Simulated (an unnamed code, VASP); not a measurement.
**GaAs (honeycomb GaAs monolayer): VASP beside the unnamed code**

One calculation is typed for both programs; each brings its own data sets. How far apart do they land? Of the first pair: The structure shown is the start of the unnamed-code relaxation below; VASP solves that cell, so the two are compared at the walk's first step.

Program: the unnamed code. Level of theory: plane waves, with VASP 6.6.1 beside it; PBE with D3(BJ). Results are calculated unless marked as measured.

**1. The structure**

The cell holds 2 atoms: 1 As and 1 Ga. Its edges and angles: a = 4.050 Å, b = 4.050 Å, c = 32.180 Å, α = 90.0°, β = 90.0°, γ = 120.0°. Vacuum lies along c.

**2. The unnamed code: relaxation, PBE with D3(BJ)**

The unnamed code runs on its default PAW (the set named soft_2) files.

The two programs are compared at the cell with which this relaxation starts, whose forces are those of its first step.

input.yaml reads:

```yaml
crystal:
  lattice:
    - [4.05, 0.0, 0.0]
    - [-2.025, 3.5074028853, 0.0]
    - [0.0, 0.0, 32.1799999985]
  atoms:
    - { symbol: As, position: [0.6666666667, 0.3333333333, 0.4909881914] }
    - { symbol: Ga, position: [0.3333333333, 0.6666666667, 0.5090118086] }
  periodic: [true, true, false]
kpoints:
  mp_grid: { grid: [12, 12, 1] }
hamiltonian:
  xc: pbe
  dispersion: d3bj
scf:
  occupations: { method: fermi_dirac, width: 0.05 }
  convergence: { dr2_threshold: 1.0e-09 }
relax:
  f_tol: 0.004
  max_steps: 90
  cell: {}
output:
  write_potential: true
  write_density: true
  volumetric_format: npy
```

The run is started by

```sh
> dft run input.yaml --threads 4 --pin off --max-ram 16384MiB --backend cpu --events-out ev --progress --plain --runs-dir out
```

Numbers of over 12 decimals in the logs are rounded to 6 here.

Log:

```text
Warning: relax.cell: scf.convergence.dr2_threshold = 1e-9 eV is looser than the 1.78672889197e-10 eV advised for a relaxation that steers and ends on the stress (1e-10 eV for each atom of the cell: 2, times the square of relax.cell.stress_2d_tol = 0.05 N/m over 10.6 Å (the atoms' height at the walk's start and 5 Å past either face), 4.726e-2 GPa, over a crystal's default 0.05). What an SCF threshold leaves in a stress goes as its square root, and in the free energy as the threshold itself, and one threshold admits the most on a small cell: [figures from the program's tests cut] Set scf.convergence.dr2_threshold to 1.78672889197e-10 eV or tighter. [rest of the remark cut]
Engine: dft, aarch64-unknown-linux-gnu
Pseudopotentials: kind: paw
Pseudopotential: As, paw, valence charge 15, recommended cutoff 420 eV (normal), As.paw
Pseudopotential: Ga, paw, valence charge 13, recommended cutoff 420 eV (normal), Ga.paw
Functional definition: PBE
  parameter kappa = 0.804
  parameter beta = 0.066725
  exchange = pbe_x(kappa = kappa, mu = beta*pi^2/3)
  correlation = pbe_c(beta = beta)
Crystal: 2 atoms, lattice volume = 457.116 Å³
Basis set: ecut = 420 eV, 8927 PW (Γ), exchange–correlation on 60×60×432 points (8 copies of the dense FFT grid, shifted against one another)
Bands: 18, of which v1, the nominal top of the filled ones, is band 14 counted from 1 (13 counted from 0)
Symmetry: 6 space group operations
Space group: P3m1 (ITA 156), of the structure as read, at distance tolerance 7.7e-5 Å
k-points: 19 of 144 (time reversal used)
Non-local potential: As, projectors of the file, l = 0: 2, l = 1: 2, l = 2: 3, l = 3: 1
Non-local potential: Ga, projectors of the file, l = 0: 2, l = 1: 2, l = 2: 3, l = 3: 1
PAW form: soft (Blöchl's): semilocal exchange-correlation on the pseudo side does not see the compensation charge
PAW one-centre angular grid: As, 590 points (default); XC on 64 Gauss nodes
PAW one-centre angular grid: Ga, 590 points (default); XC on 64 Gauss nodes
Initial density: superposition of atomic densities (neutral atoms: chi_scale 0, normalization atom), corrected by the library's trained network
Initial wavefunctions: pseudopotential atomic-orbital guess
Functional: x = pbe(κ = 0.804, μ = 0.219515), c = pbe(β = 0.066725)
SCF iter   1: F=—  HF=-8639.314955 eV  |F-HF|=—  |Δ(HF+E_count)|=         —  Δρ=1.16e-3  dr2=8.49e-3  ethr=1.77e-3  ⟨swp⟩=9.4  Hψ=2167  notcnv=0
preconditioner: auto → none  [insulator: Δε(μ)=1.071 eV  Ē_g=14.291 eV  σ=0.050 eV  W_gap=1.00  n_scr=16 (ndim 8)  ℏωp=7.4 eV  f_vac=0.845  D(μ)=0.00/eV (n_scr^D=0)  ε∞_Penn≈1.3]
SCF iter   2: F=—  HF=-8639.313319 eV  |F-HF|=—  |Δ(HF+E_count)|=   1.64e-3  Δρ=4.81e-4  dr2=1.51e-3  ethr=3.03e-5  ⟨swp⟩=3.4  Hψ=867  notcnv=0
SCF iter   3: F=—  HF=-8639.314955 eV  |F-HF|=—  |Δ(HF+E_count)|=   1.64e-3  Δρ=3.35e-4  dr2=3.39e-3  ethr=5.41e-6  ⟨swp⟩=3.1  Hψ=633  notcnv=0
SCF iter   4: F=—  HF=-8639.314376 eV  |F-HF|=—  |Δ(HF+E_count)|=   5.79e-4  Δρ=1.18e-4  dr2=9.25e-5  ethr=5.41e-6  ⟨swp⟩=4.0  Hψ=652  notcnv=0
SCF iter   5: F=—  HF=-8639.314478 eV  |F-HF|=—  |Δ(HF+E_count)|=   1.02e-4  Δρ=5.04e-5  dr2=1.08e-5  ethr=3.30e-7  ⟨swp⟩=2.7  Hψ=625  notcnv=0
SCF iter   6: F=—  HF=-8639.314528 eV  |F-HF|=—  |Δ(HF+E_count)|=   5.03e-5  Δρ=8.10e-6  dr2=3.38e-7  ethr=3.86e-8  ⟨swp⟩=3.4  Hψ=717  notcnv=0
SCF iter   7: F=—  HF=-8639.314546 eV  |F-HF|=—  |Δ(HF+E_count)|=   1.76e-5  Δρ=2.63e-6  dr2=2.65e-8  ethr=1.21e-9  ⟨swp⟩=2.9  Hψ=709  notcnv=0
SCF iter   8: F=—  HF=-8639.314546 eV  |F-HF|=—  |Δ(HF+E_count)|=   6.46e-8  Δρ=8.29e-7  dr2=2.39e-9  ethr=9.47e-11  ⟨swp⟩=3.1  Hψ=562  notcnv=0
SCF iter   9: F=-8639.314546 eV  HF=-8639.314546 eV  |F-HF|=2.75e-9  |Δ(HF+E_count)|=   3.78e-8  Δρ=1.70e-7  dr2=9.98e-11  ethr=3.57e-12  ⟨swp⟩=10.8  Hψ=2212  notcnv=0
SCF 1 converged in 9 iterations: F = -8639.314546 eV  dr2 = 9.98e-11
  greatest PAW one-centre occupation: 0.999 electrons in one spin orbital (limit 2), on the As atom at site 0 (counted from 0), in its partial waves of l = 2
relax step   1: F+E_penalty+E_count = -8639.31454581 eV  Δ(F+E_penalty+E_count) = +0.000e0 eV  max|allowed force component| = 1.807e-2 eV/Å  Δτ_max = 0.0000 Å  P = -0.447 N/m  Ω = 457.116 Å³  fix = [c, alpha, beta]  reactions: c -0.000 N/m  (9 SCF iters, accepted)
[...]
relax step   2: F+E_penalty+E_count = -8639.31653809 eV  Δ(F+E_penalty+E_count) = -1.992e-3 eV  max|allowed force component| = 1.795e-2 eV/Å  Δτ_max = 0.0035 Å  P = -0.221 N/m  Ω = 453.949 Å³  energy of the carried Pulay correction = +6.262e-5 eV  fix = [c, alpha, beta]  reactions: c -0.000 N/m  (7 SCF iters, accepted)
[...]
relax step   3: F+E_penalty+E_count = -8639.31715237 eV  Δ(F+E_penalty+E_count) = -6.143e-4 eV  max|allowed force component| = 1.107e-2 eV/Å  Δτ_max = 0.0021 Å  P = +0.020 N/m  Ω = 451.180 Å³  energy of the carried Pulay correction = +1.177e-4 eV  fix = [c, alpha, beta]  reactions: c +0.000 N/m  (7 SCF iters, accepted)
[...]
relax step   4: F+E_penalty+E_count = -8639.31717402 eV  Δ(F+E_penalty+E_count) = -2.165e-5 eV  max|allowed force component| = 2.049e-3 eV/Å  Δτ_max = 0.0024 Å  P = +0.001 N/m  Ω = 451.210 Å³  energy of the carried Pulay correction = +1.171e-4 eV  fix = [c, alpha, beta]  reactions: c +0.000 N/m  (6 SCF iters, accepted)
[...]
relax step   5: F+E_penalty+E_count = -8639.31706006 eV  Δ(F+E_penalty+E_count) = +1.140e-4 eV  max|allowed force component| = 2.028e-3 eV/Å  Δτ_max = 0.0000 Å  P = +0.001 N/m  Ω = 451.210 Å³  fix = [c, alpha, beta]  reactions: c +0.000 N/m  stress off target by 1.03e-3 N/m on what of the cell is left free  SCF on the basis re-selected at this cell (its energy is not comparable with the rows above)  (5 SCF iters)
basis re-selected at this cell: Δ(F+E_penalty+E_count) = +1.140e-4 eV, ΔP = -0.000 N/m vs the last step (what re-selecting the basis moved, of the pressure what is left beyond the Pulay correction that the steps carried, after the strain that the cell walked since its last selection, with what the two solves' SCF thresholds leave and, on support functions, any second-order correction that the steps lacked; it is no measure of the basis error at this ecutwfc). The dense FFT grid was sized anew with the basis: this SCF ran on 27×27×216 points, the steps before it on 30×30×216, so part of this shift can come from that change (see relax.cell in the input reference). [rest of the remark cut]
SCF converged after 5 iterations
Free energy (F): -8639.317060 eV
Harris-Foulkes:  -8639.317060 eV  (|F-HF|=3.93e-10)
Internal energy: -8639.317060 eV  (E = F + TS)
E sigma→0 (E₀):  -8639.317060 eV
Entropy (-TS):   -0.000000 eV (-0.000 meV/atom)
Fermi energy:    -4.538119 eV
--- Per-component energies (eV) ---
  E_band       = -667.965909
  E_kinetic    = 217.071727
  E_local      = -41224.969194  (includes V_loc(G=0)·N_el)
  E_nonlocal   = -246.980581
  E_hartree    = 20449.614266
  E_xc         = -147.253728
  E_vxc        = -135.611224  (∫ρ·V_xc dr)
  E_paw        = -3822.561321  (= ΣΔE_a)
  E_vpaw       = -176.705555  (= ΣTr[D̂ρ^β])
  E_aug_tail   = -0.000117  (compensation charges beyond the density's cutoff)
  E_ewald      = 16136.027563
  E_disp       = -0.265675  (pairwise vdW)
  E_smearing   = -0.000000  (= −TS)
  E_closure    = -0.000000  (closes the sum)
  Σ components = -8639.317060   (vs F -8639.317060, Δ=0.00e0)
--- Forces (eV/Å), atoms counted from 1 ---
  atom   1  As     0.00000000    -0.00000000     0.00203259
  atom   2  Ga     0.00000000     0.00000000    -0.00202251
  max |Σ_I F_I| component: 1.01e-5 eV/Å
--- 2D stress c σ (N/m, compression-positive) ---
        0.001032       0.000000       0.000000
        0.000000       0.001032      -0.000000
        0.000000      -0.000000       0.000000
  P = ½ c Tr σ = 0.0010 N/m
--- Band table (eV; the first three rows and the last of 19) ---
  k-point 0: bands = [... 10 lower, -16.3115, -7.6817, -5.2687, -5.2687, -3.9514, -1.7888, -0.3064, -0.1108]
  k-point 1: bands = [... 10 lower, -16.2459, -7.7123, -6.0093, -5.4048, -3.2443, -1.7029, -0.2592, -0.2081]
  k-point 2: bands = [... 10 lower, -16.0536, -8.1021, -6.6786, -5.7302, -2.6063, -1.5661, -0.1799, 0.0590]
  k-point 18: bands = [... 10 lower, -14.6086, -11.1054, -8.3305, -5.1837, -3.3592, 0.2651, 1.4185, 2.0125]
  the weakly bound empty levels are not read free of the cell's end (no_gap_told)
--- Relaxed structure (4 steps of the walk, 4 accepted, 1 SCFs on fresh bases) ---
  F+E_penalty+E_count = -8639.31706006 eV   max|allowed force component| = 2.028e-3 eV/Å   (the final SCF, on the basis selected at the relaxed cell)
  cell:  # Å, volume = 451.2096 Å³
    - [4.023749, 0.0, 0]
    - [-2.011874, 3.484669, 0]
    - [0, 0, 32.1799999985]
  atoms:
    - { symbol: As, position: [0.666667, 0.333333, 0.490870] }
    - { symbol: Ga, position: [0.333333, 0.666667, 0.509130] }
```

It took 18 s on 4 threads of Arm Neoverse V1, shared host; peak memory 0.72 GiB.

In the SCF lines HF is the Harris–Foulkes energy and dr2 the Hartree energy of the density residual, in eV; the loop may stop once dr2 is under the threshold and the program's other checks hold. Hψ counts applications of the Hamiltonian.

**3. VASP: single point, PBE with D3(BJ), start cell, pair 1**

The same cell, functional, mesh and smearing now go to VASP, with its own data sets.

Lines of VASP's logs that name or quote its potential files are left out.

INCAR reads:

```
SYSTEM = GaAs
PREC = Accurate
ENCUT = 400
EDIFF = 1E-06
NELM = 120
ISMEAR = -1
SIGMA = 0.05
LREAL = .FALSE.
ALGO = Normal
GGA = PE
IVDW = 12
NBANDS = 15
LORBIT = 11
LWAVE = .FALSE.
LCHARG = .FALSE.
ISIF = 2
LDIPOL = .TRUE.
IDIPOL = 3
DIPOL = 0.5 0.5 0.5
LVHAR = .TRUE.
LASPH = .TRUE.
GGA_COMPAT = .FALSE.
EFERMI = MIDGAP
NELMDL = -8
```

POSCAR reads:

```
GaAs
1.0
    4.0500000000      0.0000000000      0.0000000000
   -2.0250000000      3.5074030000      0.0000000000
    0.0000000000      0.0000000000     32.1800000000
As Ga
1 1
Direct
    0.6666666191      0.3333332383      0.4909881914
    0.3333333809      0.6666667617      0.5090118086
```

KPOINTS reads:

```
Automatic mesh
0
Gamma
12 12 1
0 0 0
```

PAW data sets: As and Ga_d (PBE family, release 64).

The run is started by

```sh
> mpirun -np 1 vasp_std
```

Log:

```text
[banner, memory and clock lines left out]
running    1 mpi-ranks, on    1 nodes
 distrk:  each k-point on    1 cores,    1 groups
 distr:  one band on    1 cores,    1 groups

 POSCAR found type information on POSCAR AsGa
 POSCAR found :  2 types and       2 ions
 LDA part: xc-table for (Slater+PW92), standard interpolation
 POSCAR, INCAR and KPOINTS ok, starting setup
 FFT: planning ... GRIDC
 FFT: planning ... GRID_SOFT
 FFT: planning ... GRID
 WAVECAR not read
 entering main loop
       N       E                     dE             d eps       ncg     rms          rms(c)
DAV:   1     0.730691628969E+02    0.73069E+02   -0.60051E+03   722   0.664E+02
DAV:   2    -0.294061605449E+00   -0.73363E+02   -0.71268E+02   725   0.158E+02
DAV:   3    -0.743884257173E+01   -0.71448E+01   -0.71069E+01   697   0.495E+01
DAV:   4    -0.777934253428E+01   -0.34050E+00   -0.34011E+00   854   0.123E+01
DAV:   5    -0.778455718209E+01   -0.52146E-02   -0.52141E-02   760   0.128E+00
DAV:   6    -0.778461464571E+01   -0.57464E-04   -0.57460E-04   826   0.172E-01
DAV:   7    -0.778461548690E+01   -0.84119E-06   -0.84108E-06   766   0.188E-02
DAV:   8    -0.778461549792E+01   -0.11021E-07   -0.11404E-07   615   0.283E-03    0.300E+00
DAV:   9    -0.751057421291E+01    0.27404E+00   -0.58585E-01   883   0.940E+00    0.174E+00
DAV:  10    -0.747498281002E+01    0.35591E-01   -0.17348E-01   787   0.272E+00    0.560E-01
DAV:  11    -0.746891489141E+01    0.60679E-02   -0.22743E-02   787   0.170E+00    0.200E-01
DAV:  12    -0.746641407329E+01    0.25008E-02   -0.46417E-03   801   0.646E-01    0.985E-02
DAV:  13    -0.746614617010E+01    0.26790E-03   -0.50510E-04   780   0.210E-01    0.558E-02
DAV:  14    -0.746546638719E+01    0.67978E-03   -0.91983E-04   745   0.211E-01    0.302E-02
DAV:  15    -0.746547819206E+01   -0.11805E-04   -0.10756E-04   752   0.955E-02    0.179E-02
DAV:  16    -0.746571593230E+01   -0.23774E-03   -0.22221E-04   682   0.622E-02    0.962E-03
DAV:  17    -0.746599430932E+01   -0.27838E-03   -0.22036E-05   689   0.277E-02    0.727E-03
DAV:  18    -0.746622378366E+01   -0.22947E-03   -0.19081E-05   633   0.217E-02    0.467E-03
DAV:  19    -0.746636997374E+01   -0.14619E-03   -0.55463E-06   614   0.966E-03    0.221E-03
DAV:  20    -0.746645644120E+01   -0.86467E-04   -0.57866E-06   566   0.126E-02    0.156E-03
DAV:  21    -0.746649068662E+01   -0.34245E-04   -0.21386E-06   620   0.749E-03    0.436E-04
DAV:  22    -0.746649491915E+01   -0.42325E-05   -0.96308E-08   649   0.186E-03    0.338E-04
DAV:  23    -0.746650140105E+01   -0.64819E-05   -0.30057E-07   537   0.156E-03    0.147E-04
DAV:  24    -0.746650168902E+01   -0.28797E-06   -0.93349E-09   607   0.613E-04
   1 F= -.77283130E+01 E0= -.77283127E+01  d E =-.632410E-06
```

(Part 1 of 2 ends here.)

[Lines on the potential files, build, host, timing and source positions are cut from VASP's logs without a mark.]

[Logs are printed without paths, hosts, clocks, repeated set-up lines and the standing remarks that a program may print on its own settings, such as how far it seeks lower states.]

[Hosts, paths, dates, database ids (printed as entryN), source tags and the programs' standing remarks are cut or masked in the printed files.]

[VASP runs that did not converge can be left out without a line of their own.]
